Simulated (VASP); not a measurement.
Given:

```
CELL_PARAMETERS angstrom
      0.00000     1.78159     1.78159
      1.78159     0.00000     1.78159
      1.78159     1.78159     0.00000
ATOMIC_POSITIONS crystal
  C  0.00000 0.00000 0.00000
  C  0.25000 0.25000 0.25000
```

The numbers are results of r2SCAN meta-GGA, VASP's PBE PAW potentials (set 64) (plane waves; VASP 6.6.1), not measurements. Settings: 600 eV cut-off, 14×14×14 Γ-centred mesh, Gaussian smearing of 0.050 eV, potentials C.

Each row applies one change to this cell, which was relaxed at other settings and keeps the small stress of the first row; at a fixed cut-off the stress holds a Pulay part, so it need not integrate to ΔE exactly. Stress is in GPa, positive when the cell is compressed; gaps are those on the k-mesh, and 0.00 means metallic.

| change | ΔE (meV/atom) | σxx | σyy | σzz | largest shear component, with its sign (GPa) | largest force (eV/Å) | gap (eV) |
|---|---|---|---|---|---|---|---|
| none | 0.0 | -0.76 | -0.76 | -0.76 | 0.00 | 0.000 | 4.33 |
| shear strain γ_xy = +0.5 % with the ions relaxed | 0.3 | -0.74 | -0.74 | -0.76 | -2.93 | 0.000 | 4.32 |
| shear strain γ_xy = -0.5 % with the ions relaxed | 0.3 | -0.74 | -0.74 | -0.76 | 2.93 | 0.000 | 4.32 |
| shear strain γ_xy = +1.0 % with the ions relaxed | 1.0 | -0.68 | -0.68 | -0.75 | -5.87 | 0.000 | 4.31 |
| shear strain γ_xy = -1.0 % with the ions relaxed | 1.0 | -0.69 | -0.69 | -0.75 | 5.86 | 0.001 | 4.31 |
| shear strain γ_xy = +1.5 % with the ions relaxed | 2.3 | -0.59 | -0.59 | -0.74 | -8.80 | 0.000 | 4.29 |
| shear strain γ_xy = -1.5 % with the ions relaxed | 2.3 | -0.59 | -0.59 | -0.74 | 8.80 | 0.000 | 4.29 |
| shear strain γ_xy = +2.0 % with the ions relaxed | 4.1 | -0.47 | -0.47 | -0.73 | -11.73 | 0.000 | 4.26 |
| shear strain γ_xy = -2.0 % with the ions relaxed | 4.1 | -0.47 | -0.47 | -0.73 | 11.74 | 0.000 | 4.26 |
| shear strain γ_xy = +2.5 % with the ions relaxed | 6.5 | -0.30 | -0.30 | -0.72 | -14.67 | 0.000 | 4.24 |
| shear strain γ_xy = -2.5 % with the ions relaxed | 6.5 | -0.30 | -0.30 | -0.72 | 14.67 | 0.000 | 4.24 |
| shear strain γ_xy = +3.0 % with the ions relaxed | 9.3 | -0.10 | -0.10 | -0.70 | -17.61 | 0.000 | 4.20 |
| shear strain γ_xy = -3.0 % with the ions relaxed | 9.3 | -0.10 | -0.10 | -0.70 | 17.61 | 0.000 | 4.20 |

Failed runs are left out, and for metals the shear rows, which the mesh's noise covers.

The compound is C in the diamond structure.
